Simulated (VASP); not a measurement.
From an unnamed-code input to VASP: RbCdCl3 (strained cubic perovskite)

Unnamed-code input

```yaml
crystal:
  lattice:
    - [5.2123664484, 0.0, 0.0]
    - [0.0, 5.2123664484, 0.0]
    - [0.0, 0.0, 5.2905519451]
  atoms:
    - { symbol: Rb, position: [0.0, 0.0, 0.0] }
    - { symbol: Cd, position: [0.5, 0.5, 0.5] }
    - { symbol: Cl, position: [0.5, 0.5, 0.0] }
    - { symbol: Cl, position: [0.5, 0.0, 0.5] }
    - { symbol: Cl, position: [0.0, 0.5, 0.5] }
kpoints:
  mp_grid: { grid: [6, 6, 6] }
  band_path:
    path: [[0.0, 0.0, 0.0], [0.0, 0.5, 0.0], [0.5, 0.5, 0.0], [0.5, 0.5, 0.5]]
    npoints: 1
hamiltonian:
  xc: pbe
scf:
  occupations: { method: fermi_dirac, width: 0.02 }
  n_extra_bands: 5
output:
  forces: true
  stress: true
  eigenvalues: true
```

**Question.** Which VASP files do the same job?

**Answer.** 

INCAR

```
GGA = PE
NELM = 120
LREAL = .FALSE.
IBRION = -1
PREC = Accurate
LCHARG = .FALSE.
EDIFF = 1E-7
ISIF = 2
NSW = 0
LWAVE = .FALSE.
ENCUT = 520
NBANDS = 29
SIGMA = 0.02
ISMEAR = -1
LASPH = .TRUE.
```

KPOINTS

```
KPOINTS created by Atomic Simulation Environment
0
Gamma
6 6 6
0 0 0
```

KPOINTS_OPT

```
special points
4
Reciprocal
0.0000000000 0.0000000000 0.0000000000 1
0.0000000000 0.5000000000 0.0000000000 1
0.5000000000 0.5000000000 0.0000000000 1
0.5000000000 0.5000000000 0.5000000000 1
```

POSCAR

```
Rb Cd Cl
 1.0000000000000000
     5.2123664484000001    0.0000000000000000    0.0000000000000000
     0.0000000000000000    5.2123664484000001    0.0000000000000000
     0.0000000000000000    0.0000000000000000    5.2905519450999998
 Rb  Cd  Cl
   1   1   3
Cartesian
  0.0000000000000000  0.0000000000000000  0.0000000000000000
  2.6061832241999996  2.6061832241999996  2.6452759725499999
  2.6061832241999996  2.6061832241999996  0.0000000000000000
  2.6061832241999996  0.0000000000000000  2.6452759725499999
  0.0000000000000000  2.6061832241999996  2.6452759725499999
```

VASP ran with the recommended PBE PAW datasets (42 valence electrons in the cell). Other inputs would serve too.

|  | unnamed code | VASP |
| --- | --- | --- |
| gap between bands v and c | 1.79 eV | 1.78 eV |
| least direct gap | 2.43 eV | 2.42 eV |
| pressure | 0.8 GPa | 0.9 GPa |

The two codes use different PAW datasets and cutoffs. VASP's cell holds 42 valence electrons and the unnamed code's 50. The unnamed code's stress includes a Pulay correction; VASP's doesn't.

Cost: the PBE single point behind this (5 atoms in its input) took 2.3 min on one MPI rank of Intel Xeon Platinum 8488C. Launch command: `mpirun -np 1 vasp_std`. The host was shared, so the time is rough.
